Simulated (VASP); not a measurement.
# SrSi6 (Pm-3m) in VASP: single point with r2SCAN

Aim: the single point of SrSi6 with r2SCAN.

Everything below comes from runs of VASP 6.6.1. Logs are shortened: lines on timing, memory, paths and dates and some standing lists are left out, and cuts for length are marked.

### Step 1. The cell of the first run

Symmetry: Pm-3m, No. 221, cubic system. The conventional cell has a = 5.086 Å, b = 5.086 Å, c = 5.086 Å, α = 90.00°, β = 90.00°, γ = 90.00°. Within 5.1 Å of Sr (site symmetry m-3m) lie 24 Si at 3.75 Å and 6 Sr at 5.09 Å. Within 2.8 Å of Si (site symmetry 4mm) lie 5 Si at 2.11 Å.

### Step 2. Single point, r2SCAN

Contents of POSCAR:

```
SrSi6
1.0
    5.0860130000      0.0000000000      0.0000000000
    0.0000000000      5.0860130000      0.0000000000
    0.0000000000      0.0000000000      5.0860130000
Sr Si
1 6
Direct
    0.0000000000      0.0000000000      0.0000000000
    0.5000000000      0.5000000000      0.2070000000
    0.5000000000      0.5000000000      0.7930000000
    0.2070000000      0.5000000000      0.5000000000
    0.7930000000      0.5000000000      0.5000000000
    0.5000000000      0.2070000000      0.5000000000
    0.5000000000      0.7930000000      0.5000000000
```

Contents of INCAR.step1:

```
SYSTEM = SrSi6
PREC = Accurate ; ENCUT = 550
ISMEAR = 1 ; SIGMA = 0.0104
LREAL = .False. ; LASPH = .True.
NELM = 120 ; NBANDS = 26
GGA = PE ; ALGO = Normal
EDIFF = 1E-5 ; LWAVE = .True.
LCHARG = .False. ; GGA_COMPAT = .False.
```

Contents of INCAR.step2:

```
SYSTEM = SrSi6
PREC = Accurate ; ENCUT = 550
EDIFF = 1E-6 ; ISMEAR = 1
SIGMA = 0.0104 ; LREAL = .False.
LASPH = .True. ; NELM = 120
ALGO = Normal ; ISIF = 2
LWAVE = .False. ; LCHARG = .True.
METAGGA = R2SCAN ; LMIXTAU = .True.
LELF = .True. ; LVHAR = .True.
NBANDS = 26 ; ISTART = 1
GGA_COMPAT = .False.
```

Contents of KPOINTS:

```
regular mesh
0
Gamma
  5 5 5
  0 0 0
```

Potentials or basis: VASP PAW PBE potentials, release 64 (Sr_sv, Si).

Launch:

```sh
> cat potpaw_PBE.64/Sr_sv/POTCAR potpaw_PBE.64/Si/POTCAR > POTCAR
> cp INCAR.step1 INCAR
> mpirun -np 1 vasp_std > vasp.out
> cp INCAR.step2 INCAR
> mpirun -np 1 vasp_std > vasp.out
```

OUTCAR:

```text
SYSTEM = SrSi6
   PREC = Accurate
   ENCUT = 550
   EDIFF = 1E-6
   ISMEAR = 1
   LREAL = .False.
   LASPH = .True.
   NELM = 120
   ISIF = 2
   METAGGA = R2SCAN
   ISTART = 1

 ion  position               nearest neighbor table
   1  0.000  0.000  0.000-   2 3.75   3 3.75   4 3.75   5 3.75   6 3.75   7 3.75   4 3.75   5 3.75
                             6 3.75   7 3.75   2 3.75   3 3.75   4 3.75   5 3.75   4 3.75   5 3.75
   2  0.500  0.500  0.207-   3 2.11   4 2.11   5 2.11   6 2.11   7 2.11   3 2.98   1 3.75   1 3.75
                             1 3.75   1 3.75
   3  0.500  0.500  0.793-   2 2.11   4 2.11   5 2.11   6 2.11   7 2.11   2 2.98   1 3.75   1 3.75
                             1 3.75   1 3.75
   4  0.207  0.500  0.500-   5 2.11   3 2.11   2 2.11   6 2.11   7 2.11   5 2.98   1 3.75   1 3.75
                             1 3.75   1 3.75
   5  0.793  0.500  0.500-   4 2.11   3 2.11   2 2.11   6 2.11   7 2.11   4 2.98   1 3.75   1 3.75
                             1 3.75   1 3.75
   6  0.500  0.207  0.500-   7 2.11   3 2.11   4 2.11   5 2.11   2 2.11   7 2.98   1 3.75   1 3.75
                             1 3.75   1 3.75
   7  0.500  0.793  0.500-   6 2.11   3 2.11   4 2.11   5 2.11   2 2.11   6 2.98   1 3.75   1 3.75
                             1 3.75   1 3.75

  LATTYP: Found a simple cubic cell.
 ALAT       =     5.0860130000

  Lattice vectors:

 A1 = (   5.0860130000,   0.0000000000,   0.0000000000)
 A2 = (   0.0000000000,   5.0860130000,   0.0000000000)
 A3 = (   0.0000000000,   0.0000000000,   5.0860130000)

Analysis of symmetry for initial positions (statically):
=====================================================================
 Subroutine PRICEL returns:
 Original cell was already a primitive cell.

 Routine SETGRP: Setting up the symmetry group for a
 simple cubic supercell.

 Subroutine GETGRP returns: Found 48 space group operations
 (whereof 48 operations were pure point group operations)
 out of a pool of 48 trial point group operations.

The static configuration has the point symmetry O_h .

Analysis of symmetry for dynamics (positions and initial velocities):
=====================================================================
 Subroutine PRICEL returns:
 Original cell was already a primitive cell.

 Routine SETGRP: Setting up the symmetry group for a
 simple cubic supercell.

 Subroutine GETGRP returns: Found 48 space group operations
 (whereof 48 operations were pure point group operations)
 out of a pool of 48 trial point group operations.

The dynamic configuration has the point symmetry O_h .

 Subroutine INISYM returns: Found 48 space group operations
 (whereof 48 operations are pure point group operations),
 and found     1 'primitive' translations

----------------------------------------------------------------------------------------

                                     Primitive cell

  volume of cell :     131.5626

  direct lattice vectors                    reciprocal lattice vectors
     5.086013000  0.000000000  0.000000000     0.196617665  0.000000000  0.000000000
     0.000000000  5.086013000  0.000000000     0.000000000  0.196617665  0.000000000
     0.000000000  0.000000000  5.086013000     0.000000000  0.000000000  0.196617665

  length of vectors
     5.086013000  5.086013000  5.086013000     0.196617665  0.196617665  0.196617665

  position of ions in fractional coordinates (direct lattice)
     0.000000000  0.000000000  0.000000000
     0.500000000  0.500000000  0.207000000
     0.500000000  0.500000000  0.793000000
     0.207000000  0.500000000  0.500000000
     0.793000000  0.500000000  0.500000000
     0.500000000  0.207000000  0.500000000
     0.500000000  0.793000000  0.500000000

  ion indices of the primitive-cell ions
   primitive index   ion index
                 1           1
                 2           2
                 3           3
                 4           4
                 5           5
                 6           6
                 7           7

----------------------------------------------------------------------------------------

 KPOINTS: regular mesh

Automatic generation of k-mesh.
 Grid dimensions read from file:
 generate k-points for:    5    5    5

 Generating k-lattice:

  Cartesian coordinates                     Fractional coordinates (reciprocal lattice)
     0.039323533  0.000000000  0.000000000     0.200000000  0.000000000  0.000000000
     0.000000000  0.039323533  0.000000000     0.000000000  0.200000000  0.000000000
     0.000000000  0.000000000  0.039323533     0.000000000  0.000000000  0.200000000

  Length of vectors
     0.039323533  0.039323533  0.039323533

  Shift w.r.t. Gamma in fractional coordinates (k-lattice)
     0.000000000  0.000000000  0.000000000

 Subroutine IBZKPT returns following result:
 ===========================================

 Found     10 irreducible k-points:

 Following reciprocal coordinates:
            Coordinates               Weight
  0.000000  0.000000  0.000000      1.000000
  0.200000  0.000000  0.000000      6.000000
  0.400000  0.000000  0.000000      6.000000
  0.200000  0.200000  0.000000     12.000000
  0.400000  0.200000  0.000000     24.000000
  0.400000  0.400000  0.000000     12.000000
  0.200000  0.200000  0.200000      8.000000
  0.400000  0.200000  0.200000     24.000000
  0.400000  0.400000  0.200000     24.000000
  0.400000  0.400000  0.400000      8.000000
   k-points           NKPTS =     10   k-points in BZ     NKDIM =     10   number of bands    NBANDS=     26
   number of dos      NEDOS =    301   number of ions     NIONS =      7
   total plane-waves  NPLWV =  64000
   dimension x,y,z NGX =    40 NGY =   40 NGZ =   40
   dimension x,y,z NGXF=    80 NGYF=   80 NGZF=   80
   ions per type =               1   6
   NGX,Y,Z   is equivalent  to a cutoff of  13.07, 13.07, 13.07 a.u.
   NGXF,Y,Z  is equivalent  to a cutoff of  26.15, 26.15, 26.15 a.u.
 SYSTEM =  SrSi6
   PREC   = accura    normal or accurate (medium, high low for compatibility)
   ISTART =      1    job   : 0-new  1-cont  2-samecut
   ICHARG =      0    charge: 1-file 2-atom 10-const
   ISPIN  =      1    spin polarized calculation?
   LNONCOLLINEAR =      F non collinear calculations
   LSORBIT =      F    spin-orbit coupling
   LASPH  =      T    aspherical Exc in radial PAW
   ENCUT  =  550.0 eV  40.42 Ry    6.36 a.u.   9.73  9.73  9.73*2*pi/ulx,y,z
   NELM   =    120;   NELMIN=  2; NELMDL=  0     # of ELM steps
   EDIFF  = 0.1E-05   stopping-criterion for ELM
   LREAL  =      F    real-space projection
   EDIFFG = 0.1E-04   stopping-criterion for IOM
   NSW    =      0    number of steps for IOM
   IBRION =     -1    ionic relax: 0-MD 1-quasi-New 2-CG
   NFREE  =      0    steps in history (QN), initial steepest desc. (CG)
   ISIF   =      2    stress and relaxation
   ISYM   =      2    0-nonsym 1-usesym 2-fastsym
   POTIM  = 0.5000    time-step for ionic-motion
   TEBEG  =    0.0;   TEEND  =   0.0 temperature during run
   PSTRESS=    0.0 pullay stress
   NELECT =      34.0000    total number of electrons
   NUPDOWN=      -1.0000    fix difference up-down
   EMIN   =  10.00;   EMAX   =-10.00  energy-range for DOS
   EFERMI =   0.00;   METHOD = LEGACY
   ISMEAR =     1;   SIGMA  =   0.01  broadening in eV -4-tet -1-fermi 0-gaus
   EFERMI_NEDOS =   21; number of points for ismear=-14 and -15
   IALGO  =     38    algorithm
   IMIX   =      4    mixing-type and parameters
     AMIX     =   0.40;   BMIX     =  1.00
     AMIX_MAG =   1.60;   BMIX_MAG =  1.00
  volume/ion in A,a.u.               =      18.79       126.83
  Fermi-wavevector in a.u.,A,eV,Ry     =   1.042774  1.970558 14.794680  1.087378
  Thomas-Fermi vector in A             =   2.177454
   LORBIT       =      0    0 simple, 1 ext, 2 COOP (PROOUT), +10 PAW based schemes
   METAGGA = R2SCAN    functional components
   LHFCALC =     F    Hartree Fock is set to
   AEXX    =    0.0000 exact exchange contribution
   IVDW    =     0    specifies the selected vdW correction
   LEPSILON=     F    determine dielectric tensor
   LRPA    =     F    only Hartree local field effects (RPA)
 non-spin polarized calculation
 Methfessel and Paxton  Order N= 1 SIGMA  =   0.01
  energy-cutoff  :      550.00
  volume of cell :      131.56
 maximum number of plane-waves:      3887
 NGX is ok and might be reduce to    40
   NGX = 19   NGY = 19   NGZ = 19

 number of electron      34.0000000 magnetization

 Free energy of the ion-electron system (eV)
  ---------------------------------------------------
  ext. energy  EPLUGINS =         0.00000000
  ---------------------------------------------------
  free energy    TOTEN  =       -56.99524724 eV

  energy without entropy =      -56.99442881  energy(sigma->0) =      -56.99497443

 E-fermi :   7.4000     XC(G=0): -10.2027

 val. band max:        7.3991212033   @ k =   0.4000   0.2000   0.2000
 cond. band min:       7.4804177110   @ k =   0.2000   0.2000   0.0000
 fundamental gap:      0.0812965077
 Fermi energy:         7.4000059712

 k-point     1 :       0.0000    0.0000    0.0000
  band No.  band energies     occupation
      1     -30.8298      2.00000
      2     -12.1768      2.00000
      3     -12.1768      2.00000
      4     -12.1768      2.00000
      5     -10.0871      2.00000
      6      -2.7423      2.00000
[... 18 lines left out ...]
     25      10.8212      0.00000
     26      10.8212      0.00000

 k-point     2 :       0.2000    0.0000    0.0000
  band No.  band energies     occupation
      1     -30.8296      2.00000
      2     -12.1895      2.00000
      3     -12.1756      2.00000
      4     -12.1756      2.00000
      5     -10.0090      2.00000
      6      -3.7963      2.00000
[... 18 lines left out ...]
     25      11.2898      0.00000
[... 202 lines left out ...]
     25      11.1476      0.00000
     26      11.4470      0.00000

 k-point    10 :       0.4000    0.4000    0.4000
  band No.  band energies     occupation
      1     -30.8287      2.00000
      2     -12.1907      2.00000
      3     -12.1895      2.00000
      4     -12.1895      2.00000
      5      -9.5177      2.00000
      6      -4.4179      2.00000
[... 18 lines left out ...]
     25      11.1260      0.00000
     26      11.2668      0.00000

------------------------ aborting loop because EDIFF is reached ----------------------------------------

  FORCE on cell =-STRESS in cart. coord.  units (eV):
  Direction    XX          YY          ZZ          XY          YZ          ZX
  --------------------------------------------------------------------------------------
  -------------------------------------------------------------------------------------
  Total       32.7635626     32.7635626     32.7635626      0.0000000     -0.0000000      0.0000000
  in kB      398.9966999    398.9966999    398.9966999      0.0000000     -0.0000000      0.0000000
  external PRESSURE =     398.9966999 kB  Pullay stress =       0.0000000 kB

 VOLUME and BASIS-vectors are now :
 -----------------------------------------------------------------------------
  energy-cutoff  :      550.00
  volume of cell :      131.56
      direct lattice vectors                 reciprocal lattice vectors
     5.086013000  0.000000000  0.000000000     0.196617665  0.000000000  0.000000000
     0.000000000  5.086013000  0.000000000     0.000000000  0.196617665  0.000000000
     0.000000000  0.000000000  5.086013000     0.000000000  0.000000000  0.196617665

 POSITION                                       TOTAL-FORCE (eV/Angst)
 -----------------------------------------------------------------------------------
      0.00000      0.00000      0.00000         0.000000      0.000000      0.000000
      2.54301      2.54301      1.05280        -0.000000      0.000000     -6.790985
      2.54301      2.54301      4.03321        -0.000000      0.000000      6.790985
      1.05280      2.54301      2.54301        -6.790985      0.000000      0.000000
      4.03321      2.54301      2.54301         6.790985     -0.000000     -0.000000
      2.54301      1.05280      2.54301         0.000000     -6.790985      0.000000
      2.54301      4.03321      2.54301         0.000000      6.790985     -0.000000
 -----------------------------------------------------------------------------------
    total drift:                                0.000000     -0.000000     -0.000000

  FREE ENERGIE OF THE ION-ELECTRON SYSTEM (eV)
  ---------------------------------------------------
  free  energy   TOTEN  =       -56.9952472392 eV

  energy  without entropy=      -56.9944288057  energy(sigma->0) =      -56.99497443
```

Wall time 2.6 min (1 thread of Intel Xeon 8481C, shared host); peak memory 0.28 GiB.

What came out:

```
Free energy            : -56.9952 eV
Pressure               : 39.9 GPa
Largest force          : 6.791 eV/Å
Band gap on the k mesh : zero (bands 17 and 18 overlap by 1.63 eV)
```

Forces on the atoms (eV/Å):
```
Sr   0.000  0.000  0.000
Si   0.000  0.000 -6.791
Si   0.000  0.000  6.791
Si  -6.791  0.000  0.000
Si   6.791  0.000  0.000
Si   0.000 -6.791  0.000
Si   0.000  6.791  0.000
```

Levels at points of the mesh, in eV from the Fermi level:
```
           k point  band 15  band 16  band 17  band 18  band 19  band 20
(0.00, 0.00, 0.00)    -0.90    -0.90    -0.90     0.66     0.66     0.66
```

Caveat: the cell stands under pressure; the PAW data sets were made with another functional, which shifts forces and pressure a little.

The gap in the log of VASP goes by the Fermi energy; the results here count the filled bands.